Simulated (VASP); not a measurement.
Output of a VASP run:

### OUTCAR
```
 ion  position               nearest neighbor table
   1  0.000  0.000  0.000-   2 2.43   3 2.43   3 2.43   2 2.43   3 2.43   2 2.43
   2  0.333  0.667  0.232-   1 2.43   1 2.43   1 2.43
   3  0.667  0.333  0.768-   1 2.43   1 2.43   1 2.43
  LATTYP: Found a hexagonal cell.
 ALAT       =     3.4072260511
 C/A-ratio  =     1.8036882459
 Subroutine PRICEL returns:
 Original cell was already a primitive cell.
 Subroutine GETGRP returns: Found 12 space group operations
The static configuration has the point symmetry D_3d.
The dynamic configuration has the point symmetry D_3d.
 Subroutine INISYM returns: Found 12 space group operations
 Subroutine IBZKPT returns following result:
 Found     72 irreducible k-points:

 Following reciprocal coordinates:
            Coordinates               Weight
  0.000000  0.000000  0.000000      1.000000
  0.100000  0.000000  0.000000      6.000000
  0.200000  0.000000  0.000000      6.000000
  0.300000  0.000000  0.000000      6.000000
  0.400000 -0.000000  0.000000      6.000000
  0.500000  0.000000  0.000000      3.000000
  0.100000  0.100000  0.000000      6.000000
  0.200000  0.100000  0.000000     12.000000
  0.300000  0.100000  0.000000     12.000000
  0.400000  0.100000  0.000000     12.000000
  0.200000  0.200000  0.000000      6.000000
  0.300000  0.200000  0.000000     12.000000
  0.400000  0.200000  0.000000      6.000000
  0.300000  0.300000  0.000000      6.000000
  0.000000  0.000000  0.166667      2.000000
  0.100000  0.000000  0.166667      6.000000
  0.000000  0.100000  0.166667      6.000000
  0.200000  0.000000  0.166667      6.000000
  0.000000  0.200000  0.166667      6.000000
  0.300000  0.000000  0.166667      6.000000
  0.000000  0.300000  0.166667      6.000000
  0.400000 -0.000000  0.166667      6.000000
 -0.000000  0.400000  0.166667      6.000000
  0.500000  0.000000  0.166667      6.000000
  0.100000  0.100000  0.166667     12.000000
  0.200000  0.100000  0.166667     12.000000
 -0.100000  0.300000  0.166667     12.000000
  0.300000  0.100000  0.166667     12.000000
 -0.100000  0.400000  0.166667     12.000000
  0.400000  0.100000  0.166667     12.000000
 -0.100000  0.500000  0.166667     12.000000
  0.200000  0.200000  0.166667     12.000000
  0.300000  0.200000  0.166667     12.000000
 -0.200000  0.500000  0.166667     12.000000
  0.400000  0.200000  0.166667     12.000000
  0.300000  0.300000  0.166667     12.000000
  0.000000  0.000000  0.333333      2.000000
  0.100000  0.000000  0.333333      6.000000
  0.000000  0.100000  0.333333      6.000000
  0.200000  0.000000  0.333333      6.000000
   k-points           NKPTS =     72   k-points in BZ     NKDIM =     72   number of bands    NBANDS=     16
   number of dos      NEDOS =    301   number of ions     NIONS =      3
   total plane-waves  NPLWV =  27648
   dimension x,y,z NGX =    24 NGY =   24 NGZ =   48
   dimension x,y,z NGXF=    48 NGYF=   48 NGZF=   96
   ions per type =               1   2
   PREC   = accura    normal or accurate (medium, high low for compatibility)
   ISTART =      0    job   : 0-new  1-cont  2-samecut
   ICHARG =      2    charge: 1-file 2-atom 10-const
   ISPIN  =      1    spin polarized calculation?
   LNONCOLLINEAR =      F non collinear calculations
   LSORBIT =      F    spin-orbit coupling
   INIWAV =      1    electr: 0-lowe 1-rand  2-diag
   ENCUT  =  480.0 eV  35.28 Ry    5.94 a.u.   6.09  6.09 10.98*2*pi/ulx,y,z
   NELM   =    100;   NELMIN=  2; NELMDL= -5     # of ELM steps
   EDIFF  = 0.1E-06   stopping-criterion for ELM
   LREAL  =      F    real-space projection
   NLSPLINE    = F    spline interpolate recip. space projectors
   LMAXMIX     =    4 max onsite mixed and CHGCAR
   VOSKOWN=      0    Vosko Wilk Nusair interpolation
   EDIFFG = 0.1E-05   stopping-criterion for IOM
   NSW    =      0    number of steps for IOM
...
```

OSZICAR:
```
       N       E                     dE             d eps       ncg     rms          rms(c)
DAV:   1     0.198684033185E+03    0.19868E+03   -0.11321E+04  2304   0.140E+03
DAV:   2    -0.335864532973E+01   -0.20204E+03   -0.19997E+03  2568   0.363E+02
DAV:   3    -0.232179765667E+02   -0.19859E+02   -0.19079E+02  3640   0.106E+02
DAV:   4    -0.237978119426E+02   -0.57984E+00   -0.57960E+00  3112   0.185E+01
DAV:   5    -0.238216317688E+02   -0.23820E-01   -0.23819E-01  3712   0.319E+00    0.147E+01
DAV:   6    -0.210357374503E+02    0.27859E+01   -0.41723E+01  3216   0.526E+01    0.115E+01
DAV:   7    -0.202553622207E+02    0.78038E+00   -0.21325E+01  3256   0.333E+01    0.586E+00
DAV:   8    -0.200491823433E+02    0.20618E+00   -0.46418E+00  2904   0.170E+01    0.314E+00
DAV:   9    -0.199587866530E+02    0.90396E-01   -0.63077E-01  3064   0.634E+00    0.718E-01
DAV:  10    -0.199584294925E+02    0.35716E-03   -0.37592E-02  3008   0.157E+00    0.379E-01
DAV:  11    -0.199628724474E+02   -0.44430E-02   -0.41154E-02  3416   0.142E+00    0.511E-01
DAV:  12    -0.199584928766E+02    0.43796E-02   -0.26098E-02  3464   0.115E+00    0.656E-02
DAV:  13    -0.199585550111E+02   -0.62134E-04   -0.24628E-04  2400   0.134E-01    0.435E-02
DAV:  14    -0.199585413206E+02    0.13691E-04   -0.12818E-04  3440   0.896E-02    0.129E-02
DAV:  15    -0.199585425370E+02   -0.12164E-05   -0.16416E-05  3000   0.259E-02    0.619E-03
DAV:  16    -0.199585429011E+02   -0.36404E-06   -0.27679E-06  2920   0.129E-02    0.314E-03
DAV:  17    -0.199585428878E+02    0.13265E-07   -0.50630E-07  2304   0.531E-03
   1 F= -.19958543E+02 E0= -.19958345E+02  d E =-.592514E-03
```

File OUTCAR:
```
------------------------ aborting loop because EDIFF is reached ----------------------------------------
  FORCE on cell =-STRESS in cart. coord.  units (eV):
  Direction    XX          YY          ZZ          XY          YZ          ZX
  --------------------------------------------------------------------------------------
  Total        0.0395916      0.0395916      0.0413185      0.0000000      0.0000000      0.0000000
  in kB        1.0266410      1.0266412      1.0714211      0.0000000      0.0000000      0.0000000
  external PRESSURE =       1.0415678 kB  Pullay stress =       0.0000000 kB
  volume of cell :       61.79
      direct lattice vectors                 reciprocal lattice vectors
     1.703612864 -2.950744410  0.000000000     0.293493910 -0.169448766  0.000000000
     1.703612864  2.950744410  0.000000000     0.293493910  0.169448766  0.000000000
     0.000000000  0.000000000  6.145573579     0.000000000  0.000000000  0.162718742
  FREE ENERGIE OF THE ION-ELECTRON SYSTEM (eV)
  ---------------------------------------------------
  free  energy   TOTEN  =       -19.9585428878 eV

  energy  without entropy=      -19.9579503735  energy(sigma->0) =      -19.95834538
```
(Selected blocks of OUTCAR.)

POSCAR:
```
TiS2
1
    1.7036128645    -2.9507444097     0.0000000000
    1.7036128645     2.9507444097    -0.0000000000
   -0.0000000000     0.0000000000     6.1455735795
Ti S
1 2
Direct
  0.0000000000   0.0000000000   0.0000000000
  0.3333330000   0.6666670000   0.2317725346
  0.6666670000   0.3333330000   0.7682274654
```

Q: Write an INCAR and KPOINTS that could have produced this output.

A: One answer among several that fit: the input of the run itself, PBE GGA, plane waves, VASP's PBE PAW potentials (set 64).

### INCAR
```
SYSTEM=TiS2
PREC=Accurate; ENCUT=480; LREAL=.False.
LASPH=.True.
EDIFF=1E-7; NELM=100; ALGO=Normal
LMAXMIX=4
ISMEAR=1; SIGMA=0.1
GGA=PE
ISIF=2
LWAVE=.False.; LCHARG=.False.
```

KPOINTS:
```
Automatic mesh
0
Gamma
10 10 6
0 0 0
```

POTCAR, in this order: Ti_sv S (PBE.64 set). Program: vasp_std.

Without a dispersion term in the relaxation, distances and binding between the weakly bound layers, chains or molecules are unreliable, and so is what depends on them.

The compound is TiS2 in the 1T layered structure. It was relaxed first, which changed the volume by +8 %.
